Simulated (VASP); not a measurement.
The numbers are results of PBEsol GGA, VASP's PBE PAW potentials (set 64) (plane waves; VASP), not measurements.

The input files of a VASP run:

**POSCAR**
```
AlNi3
1
    3.4878200000     0.0000000000     0.0000000000
    0.0000000000     4.9325220000     0.0000000000
    0.0000000000     0.0000000000    16.2279000000
Al Ni
3 9
Direct
  0.0000000000   0.6250000000   0.3848620000
  0.0000000000   0.1250000000   0.5383750000
  0.0000000000   0.6250000000   0.6918890000
  0.5000000000   0.3750000000   0.3081110000
  0.0000000000   0.1250000000   0.3848620000
  0.5000000000   0.8750000000   0.3081110000
  0.5000000000   0.8750000000   0.4616190000
  0.0000000000   0.6250000000   0.5383750000
  0.5000000000   0.3750000000   0.4616190000
  0.5000000000   0.3750000000   0.6151320000
  0.0000000000   0.1250000000   0.6918890000
  0.5000000000   0.8750000000   0.6151320000
```

File KPOINTS:
```
Automatic mesh
0
Gamma
7 5 1
0 0 0
```

INCAR:
```
ALGO=Normal   ! blocked Davidson
NELM=100
ISPIN=2   ! spin-polarised
EDIFF=1E-6
IDIPOL=3
ISMEAR=0   ! Gaussian
SIGMA=0.136   ! width (eV)
LORBIT=11   ! lm-projected
LASPH=.True.   ! aspherical one-centre terms
LCHARG=.False.
GGA=PS
ENCUT=300   ! plane-wave cut-off (eV)
LDIPOL=.True.
LREAL=.False.   ! projection in real space or not
LWAVE=.False.
PREC=Accurate
DIPOL=0.5 0.5 0.5
LMAXMIX=4   ! l cut-off of mixed one-centre charges
SYSTEM=AlNi3
ISIF=2   ! forces and stress, cell fixed
```

POTCAR, in this order: Al Ni (PBE.64 set). Program: vasp_std. The INCAR's line for the spin-polarised start is left out here.

At this cut-off the stress carries a Pulay error, which pulls relaxed volumes low. The cell holds a wide vacuum, so values per volume refer to the whole cell. The run has a spin-polarised start.

Predict the energy per atom (σ→0), cell moment, largest force, band gap (on the k-mesh).

```
Property                                                    Result
------------------------  ----------------------------------------
energy per atom (σ→0)                               -5.596 eV/atom
cell moment                                                2.10 μB
band gap (on the k-mesh)  none (metal, semimetal or under 0.01 eV)
largest force                                           0.635 eV/Å
```

File OSZICAR:
```
...
DAV:  26    -0.672173646680E+02   -0.36115E-03   -0.72498E-05  3123   0.681E-02    0.770E-02
DAV:  27    -0.672174652526E+02   -0.10058E-03   -0.47034E-05  3835   0.942E-02    0.327E-02
DAV:  28    -0.672175199538E+02   -0.54701E-04   -0.23196E-05  3413   0.495E-02    0.155E-02
DAV:  29    -0.672175379941E+02   -0.18040E-04   -0.54896E-06  2914   0.153E-02    0.974E-03
DAV:  30    -0.672175430338E+02   -0.50398E-05   -0.13385E-06  1998   0.158E-02    0.472E-03
DAV:  31    -0.672175452015E+02   -0.21677E-05   -0.15255E-06  2080   0.121E-02    0.813E-03
DAV:  32    -0.672175453916E+02   -0.19008E-06   -0.10197E-06  1927   0.103E-02
   1 F= -.67217545E+02 E0= -.67157354E+02  d E =-.120384E+00  mag=     2.0998
```

The cell is a sheet with vacuum, built from a database entry that may be metastable or hypothetical.
